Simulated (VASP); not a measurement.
# YP (F-43m) in VASP: single point with PBEsol

Aim: the single point of YP with PBEsol.

Program: VASP 6.6.1. These are calculated values, not measurements. Logs are shortened: lines on timing, memory, paths and dates and some standing lists are left out, and cuts for length are marked.

## (1) The cell of the first run

It takes space group F-43m (No. 216, cubic). The conventional cell has a = 6.224 Å, b = 6.224 Å, c = 6.224 Å, α = 90.00°, β = 90.00°, γ = 90.00°. Y (site symmetry -43m) has 4 P at 2.70 Å within 3.6 Å. P (site symmetry -43m) has 4 Y at 2.70 Å within 3.6 Å.

## (2) Single point, PBEsol (30.14 Å³/atom)

INCAR reads:

```
ALGO     = Normal         # electronic algorithm
EDIFF    = 1E-6           # SCF threshold, eV
ENCUT    = 520            # plane-wave cutoff, eV
GGA      = PS             # functional
ISIF     = 2              # what is computed and relaxed
ISMEAR   = 0              # smearing method
LASPH    = T              # aspherical terms in the spheres
LCHARG   = T              # write CHGCAR
LELF     = T              # ELF
LREAL    = F              # projectors in reciprocal space
LVHAR    = T            
LWAVE    = F              # write WAVECAR
NBANDS   = 15             # bands
NELM     = 80             # most SCF steps
PREC     = Accurate       # precision mode
SIGMA    = 0.05           # smearing width, eV
```

KPOINTS reads:

```
k-points
0
Gamma
  10 10 10
```

POSCAR reads:

```
YP
1.0
    0.0000000000      3.1119720986      3.1119720986
    3.1119720986      0.0000000000      3.1119720986
    3.1119720986      3.1119720986      0.0000000000
Y P
1 1
Direct
    0.0000000000      0.0000000000      0.0000000000
    0.2500000000      0.2500000000      0.2500000000
```

Potentials or basis: VASP PAW PBE potentials, release 64 (Y_sv, P).

Launch:

```console
cat potpaw_PBE.64/Y_sv/POTCAR potpaw_PBE.64/P/POTCAR > POTCAR
mpirun -np 1 vasp_std > vasp.out
```

OUTCAR:

```text
EDIFF = 1E-6
   ENCUT = 520
   GGA = PS
   ISIF = 2
   ISMEAR = 0
   LASPH = T
   LREAL = F
   NELM = 80
   PREC = Accurate

 ion  position               nearest neighbor table
   1  0.000  0.000  0.000-   2 2.70   2 2.70   2 2.70   2 2.70
   2  0.250  0.250  0.250-   1 2.70   1 2.70   1 2.70   1 2.70

  LATTYP: Found a face centered cubic cell.
 ALAT       =     6.2239441972

  Lattice vectors:

 A1 = (   0.0000000000,   3.1119720986,   3.1119720986)
 A2 = (   3.1119720986,   0.0000000000,   3.1119720986)
 A3 = (   3.1119720986,   3.1119720986,   0.0000000000)

Analysis of symmetry for initial positions (statically):
=====================================================================
 Subroutine PRICEL returns:
 Original cell was already a primitive cell.

 Routine SETGRP: Setting up the symmetry group for a
 face centered cubic supercell.

 Subroutine GETGRP returns: Found 24 space group operations
 (whereof 24 operations were pure point group operations)
 out of a pool of 48 trial point group operations.

The static configuration has the point symmetry T_d .

Analysis of symmetry for dynamics (positions and initial velocities):
=====================================================================
 Subroutine PRICEL returns:
 Original cell was already a primitive cell.

 Routine SETGRP: Setting up the symmetry group for a
 face centered cubic supercell.

 Subroutine GETGRP returns: Found 24 space group operations
 (whereof 24 operations were pure point group operations)
 out of a pool of 48 trial point group operations.

The dynamic configuration has the point symmetry T_d .

 Subroutine INISYM returns: Found 24 space group operations
 (whereof 24 operations are pure point group operations),
 and found     1 'primitive' translations

----------------------------------------------------------------------------------------

                                     Primitive cell

  volume of cell :      60.2750

  direct lattice vectors                    reciprocal lattice vectors
     0.000000000  3.111972099  3.111972099    -0.160669821  0.160669821  0.160669821
     3.111972099  0.000000000  3.111972099     0.160669821 -0.160669821  0.160669821
     3.111972099  3.111972099  0.000000000     0.160669821  0.160669821 -0.160669821

  length of vectors
     4.400993148  4.400993148  4.400993148     0.278288293  0.278288293  0.278288293

  position of ions in fractional coordinates (direct lattice)
     0.000000000  0.000000000  0.000000000
     0.250000000  0.250000000  0.250000000

  ion indices of the primitive-cell ions
   primitive index   ion index
                 1           1
                 2           2

----------------------------------------------------------------------------------------

 KPOINTS: k-points

Automatic generation of k-mesh.
 Grid dimensions read from file:
 generate k-points for:   10   10   10

 Generating k-lattice:

  Cartesian coordinates                     Fractional coordinates (reciprocal lattice)
    -0.016066982  0.016066982  0.016066982     0.100000000  0.000000000  0.000000000
     0.016066982 -0.016066982  0.016066982     0.000000000  0.100000000  0.000000000
     0.016066982  0.016066982 -0.016066982     0.000000000  0.000000000  0.100000000

  Length of vectors
     0.027828829  0.027828829  0.027828829

  Shift w.r.t. Gamma in fractional coordinates (k-lattice)
     0.000000000  0.000000000  0.000000000

 Subroutine IBZKPT returns following result:
 ===========================================

 Found     47 irreducible k-points:

 Following reciprocal coordinates:
            Coordinates               Weight
  0.000000  0.000000  0.000000      1.000000
  0.100000  0.000000  0.000000      8.000000
  0.200000  0.000000  0.000000      8.000000
  0.300000  0.000000  0.000000      8.000000
  0.400000  0.000000  0.000000      8.000000
  0.500000  0.000000  0.000000      4.000000
[... 16 lines left out ...]
  0.300000  0.300000  0.000000      6.000000
  0.400000  0.300000  0.000000     24.000000
 [... further k-points ...]
   k-points           NKPTS =     47   k-points in BZ     NKDIM =     47   number of bands    NBANDS=     15
   number of dos      NEDOS =    301   number of ions     NIONS =      2
   total plane-waves  NPLWV =  46656
   dimension x,y,z NGX =    36 NGY =   36 NGZ =   36
   dimension x,y,z NGXF=    72 NGYF=   72 NGZF=   72
   ions per type =               1   1
   NGX,Y,Z   is equivalent  to a cutoff of  13.60, 13.60, 13.60 a.u.
   NGXF,Y,Z  is equivalent  to a cutoff of  27.20, 27.20, 27.20 a.u.
 SYSTEM =  unknown system
   PREC   = accura    normal or accurate (medium, high low for compatibility)
   ISTART =      0    job   : 0-new  1-cont  2-samecut
   ICHARG =      2    charge: 1-file 2-atom 10-const
   ISPIN  =      1    spin polarized calculation?
   LNONCOLLINEAR =      F non collinear calculations
   LSORBIT =      F    spin-orbit coupling
   LASPH  =      T    aspherical Exc in radial PAW
   ENCUT  =  520.0 eV  38.22 Ry    6.18 a.u.   8.18  8.18  8.18*2*pi/ulx,y,z
   NELM   =     80;   NELMIN=  2; NELMDL= -5     # of ELM steps
   EDIFF  = 0.1E-05   stopping-criterion for ELM
   LREAL  =      F    real-space projection
   EDIFFG = 0.1E-04   stopping-criterion for IOM
   NSW    =      0    number of steps for IOM
   IBRION =     -1    ionic relax: 0-MD 1-quasi-New 2-CG
   NFREE  =      0    steps in history (QN), initial steepest desc. (CG)
   ISIF   =      2    stress and relaxation
   ISYM   =      2    0-nonsym 1-usesym 2-fastsym
   POTIM  = 0.5000    time-step for ionic-motion
   TEBEG  =    0.0;   TEEND  =   0.0 temperature during run
   PSTRESS=    0.0 pullay stress
   NELECT =      16.0000    total number of electrons
   NUPDOWN=      -1.0000    fix difference up-down
   EMIN   =  10.00;   EMAX   =-10.00  energy-range for DOS
   EFERMI =   0.00;   METHOD = LEGACY
   ISMEAR =     0;   SIGMA  =   0.05  broadening in eV -4-tet -1-fermi 0-gaus
   EFERMI_NEDOS =   21; number of points for ismear=-14 and -15
   IALGO  =     38    algorithm
   IMIX   =      4    mixing-type and parameters
     AMIX     =   0.40;   BMIX     =  1.00
     AMIX_MAG =   1.60;   BMIX_MAG =  1.00
  volume/ion in A,a.u.               =      30.14       203.38
  Fermi-wavevector in a.u.,A,eV,Ry     =   1.052129  1.988236 15.061325  1.106976
  Thomas-Fermi vector in A             =   2.187200
   LORBIT       =      0    0 simple, 1 ext, 2 COOP (PROOUT), +10 PAW based schemes
   GGA     = PS    functional components
   LHFCALC =     F    Hartree Fock is set to
   AEXX    =    0.0000 exact exchange contribution
   IVDW    =     0    specifies the selected vdW correction
   LEPSILON=     F    determine dielectric tensor
   LRPA    =     F    only Hartree local field effects (RPA)
 non-spin polarized calculation
 Gauss-broadening in eV      SIGMA  =   0.05
  energy-cutoff  :      520.00
  volume of cell :       60.27
 maximum number of plane-waves:      1639
 NGX is ok and might be reduce to    36
   NGX = 17   NGY = 17   NGZ = 17

 number of electron      15.9999999 magnetization

 Free energy of the ion-electron system (eV)
  ---------------------------------------------------
  ext. energy  EPLUGINS =         0.00000000
  ---------------------------------------------------
  free energy    TOTEN  =       -14.65912426 eV

  energy without entropy =      -14.65912426  energy(sigma->0) =      -14.65912426

 E-fermi :   1.8555     XC(G=0):  -8.7863

 val. band max:        1.5254212218   @ k =   0.5000   0.5000   0.0000
 cond. band min:       3.0385166629   @ k =   0.5000   0.5000   0.0000
 fundamental gap:      1.5130954412
 Fermi energy:         1.8554880116

 k-point     1 :       0.0000    0.0000    0.0000
  band No.  band energies     occupation
      1     -39.8963      2.00000
      2     -19.9051      2.00000
      3     -19.9051      2.00000
      4     -19.9051      2.00000
      5      -7.1164      2.00000
      6       0.6438      2.00000
      7       0.6438      2.00000
      8       0.6438      2.00000
      9       4.4490      0.00000
     10       4.9047      0.00000
     11       4.9047      0.00000
     12       8.5409      0.00000
     13       8.5409      0.00000
     14       8.5409      0.00000
     15      10.7172      0.00000

 k-point     2 :       0.1000    0.0000    0.0000
  band No.  band energies     occupation
      1     -39.8959      2.00000
      2     -19.9156      2.00000
      3     -19.9065      2.00000
      4     -19.9065      2.00000
      5      -7.0521      2.00000
      6       0.4718      2.00000
      7       0.6827      2.00000
      8       0.6827      2.00000
      9       4.8078      0.00000
     10       4.8345      0.00000
     11       4.8345      0.00000
     12       8.2968      0.00000
     13       8.6789      0.00000
     14       8.6789      0.00000
     15      10.0953      0.00000

 k-point     3 :       0.2000    0.0000    0.0000
  band No.  band energies     occupation
      1     -39.8946      2.00000
      2     -19.9429      2.00000
      3     -19.9102      2.00000
      4     -19.9102      2.00000
      5      -6.8818      2.00000
      6       0.1409      2.00000
      7       0.7784      2.00000
      8       0.7784      2.00000
      9       4.7404      0.00000
     10       4.7404      0.00000
     11       5.5696      0.00000
     12       7.7429      0.00000
     13       8.6757      0.00000
     14       8.6757      0.00000
     15       9.0620      0.00000
[... 343 lines left out ...]
 k-point    23 :       0.3000    0.3000    0.0000
  band No.  band energies     occupation
      1     -39.8920      2.00000
      2     -19.9774      2.00000
      3     -19.9289      2.00000
      4     -19.9289      2.00000
      5      -6.5167      2.00000
      6      -0.3884      2.00000
      7       1.1427      2.00000
      8       1.1427      2.00000
      9       3.4144      0.00000
     10       5.6083      0.00000
     11       6.5286      0.00000
     12       7.1274      0.00000
     13       7.1274      0.00000
     14       7.9262      0.00000
     15      10.2005      0.00000

 k-point    24 :       0.4000    0.3000    0.0000
  band No.  band energies     occupation
      1     -39.8910      2.00000
      2     -19.9927      2.00000
      3     -19.9362      2.00000
      4     -19.9331      2.00000
      5      -6.3775      2.00000
      6      -0.4406      2.00000
      7       1.1827      2.00000
      8       1.2644      2.00000
      9       3.3394      0.00000
     10       5.6055      0.00000
     11       5.7532      0.00000
     12       6.7302      0.00000
     13       7.1475      0.00000
     14       8.6789      0.00000
     15      10.4512      0.00000

 [... further k-points ...]

------------------------ aborting loop because EDIFF is reached ----------------------------------------

  FORCE on cell =-STRESS in cart. coord.  units (eV):
  Direction    XX          YY          ZZ          XY          YZ          ZX
  --------------------------------------------------------------------------------------
  -------------------------------------------------------------------------------------
  Total       -0.0044842     -0.0044842     -0.0044842      0.0000000     -0.0000000     -0.0000000
  in kB       -0.1191951     -0.1191951     -0.1191951      0.0000000     -0.0000000     -0.0000000
  external PRESSURE =      -0.1191951 kB  Pullay stress =       0.0000000 kB

 VOLUME and BASIS-vectors are now :
 -----------------------------------------------------------------------------
  energy-cutoff  :      520.00
  volume of cell :       60.27
      direct lattice vectors                 reciprocal lattice vectors
     0.000000000  3.111972099  3.111972099    -0.160669821  0.160669821  0.160669821
     3.111972099  0.000000000  3.111972099     0.160669821 -0.160669821  0.160669821
     3.111972099  3.111972099  0.000000000     0.160669821  0.160669821 -0.160669821

 POSITION                                       TOTAL-FORCE (eV/Angst)
 -----------------------------------------------------------------------------------
      0.00000      0.00000      0.00000        -0.000000     -0.000000     -0.000000
      1.55599      1.55599      1.55599         0.000000      0.000000      0.000000
 -----------------------------------------------------------------------------------
    total drift:                                0.000000      0.000000      0.000000

  FREE ENERGIE OF THE ION-ELECTRON SYSTEM (eV)
  ---------------------------------------------------
  free  energy   TOTEN  =       -14.6591242616 eV

  energy  without entropy=      -14.6591242616  energy(sigma->0) =      -14.65912426
```

Wall time 51 s (1 thread of Intel Xeon Platinum 8375C at 2.90GHz (Ice Lake), shared host); peak memory 0.24 GiB.

Results:

| Quantity | Value |
| --- | --- |
| Free energy | -14.6591 eV |
| Pressure | 0.0 GPa |
| Band gap on the k mesh | 1.51 eV |

Levels at points of the mesh, in eV from the valence-band top:
```
           k point  band 4  band 5  band 6  band 7  band 8  band 9  band 10  band 11  band 12  band 13
(0.00, 0.00, 0.00)  -21.43   -8.64   -0.88   -0.88   -0.88    2.92     3.38     3.38     7.02     7.02
(0.50, 0.00, 0.00)  -21.45   -7.95   -1.78   -0.56   -0.56    3.56     3.80     3.80     5.27     5.31
(0.50, 0.50, 0.00)  -21.47   -7.72   -2.13    0.00    0.00    1.51     3.47     4.58     4.59     4.59
```

Caveat: the PAW data sets were made with another functional, which shifts forces and pressure a little. A k mesh can miss the band edges.
